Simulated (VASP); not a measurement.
Here is a VASP 6.6.1 calculation.

Contents of INCAR:

```
PREC     = Accurate       # precision mode
ENCUT    = 600            # plane-wave cutoff, eV
EDIFF    = 1E-7           # SCF threshold, eV
ISMEAR   = 0              # smearing method
SIGMA    = 0.03           # smearing width, eV
LREAL    = F              # projectors in reciprocal space
LASPH    = T              # aspherical terms in the spheres
NELM     = 80             # most SCF steps
ALGO     = Normal         # electronic algorithm
ISIF     = 3              # what is computed and relaxed
LWAVE    = F              # write WAVECAR
LCHARG   = F              # write CHGCAR
GGA      = CA             # functional
IBRION   = 2              # ionic algorithm
NSW      = 90             # ionic steps
EDIFFG   = -0.005         # ionic threshold
```

Contents of KPOINTS:

```
regular mesh
0
Gamma
  4 6 2
```

Contents of POSCAR:

```
BaIn2As2                                
1.0
   10.1319098629      0.0000000000      0.0279087375
    0.0000000000      4.2769457546      0.0000000000
   -1.2396676620      0.0000000000     13.1373317258
  Ba              In              As            
     4     8     8
Direct
     0.1853705115453205    0.5000000000000000    0.7859256660514435
     0.8146294884546794    0.5000000000000000    0.2140743339485565
     0.5000000000000000    0.0000000000000000    0.0000000000000000
     0.0000000000000000    0.0000000000000000    0.5000000000000000
     0.2010011053651012    0.5000000000000000    0.3329382862227744
     0.7989988946348988    0.5000000000000000    0.6670617137772257
     0.4126190306647982    0.5000000000000000    0.2217906603596757
     0.5873809693352017    0.5000000000000000    0.7782093396403245
     0.1156530029719683    0.0000000000000000    0.0683166197865850
     0.8843469970280315    0.0000000000000000    0.9316833802134151
     0.3932238729984812    0.0000000000000000    0.5582221830327164
     0.6067761270015190    0.0000000000000000    0.4417778169672836
     0.2330601619486262    0.5000000000000000    0.5352647118264661
     0.7669398380513738    0.5000000000000000    0.4647352881735338
     0.2702391088841148    0.5000000000000000    0.0364511947453043
     0.7297608911158850    0.5000000000000000    0.9635488052546957
     0.0553136086882618    0.0000000000000000    0.2638608834917966
     0.9446863913117380    0.0000000000000000    0.7361391165082036
     0.5731533816738217    0.0000000000000000    0.2388852250530712
     0.4268466183261783    0.0000000000000000    0.7611147749469287
```

Potentials or basis: VASP PAW LDA potentials, release 64 (Ba_sv, In_d, As).

The run is started by

```console
$ cat potpaw_LDA.64/Ba_sv/POTCAR potpaw_LDA.64/In_d/POTCAR potpaw_LDA.64/As/POTCAR > POTCAR
$ mpirun -np 8 vasp_std > vasp.out
```

(1) Predict the space group after relaxing (to 0.05 Å).

(2) Estimate the relaxed volume.

(3) Estimate the relaxed cell.

(4) Predict the band gap on the k mesh.

## Answers

(1) P2/m (No. 10).

(2) 28.47 Å³/atom.

(3) a = 10.130 Å, b = 4.277 Å, c = 13.195 Å, α = 90.00°, β = 95.24°, γ = 90.00°.

(4) 0.01 eV, direct.

Caveat: spin-orbit coupling is left out, which moves the levels of the heavy elements.

Timing: the LDA cell relaxation behind this (20 atoms in its input) needed 18 min on 8 MPI ranks of Intel Xeon 6975P-C (Granite Rapids). The host was shared with other jobs, which can slow a run.
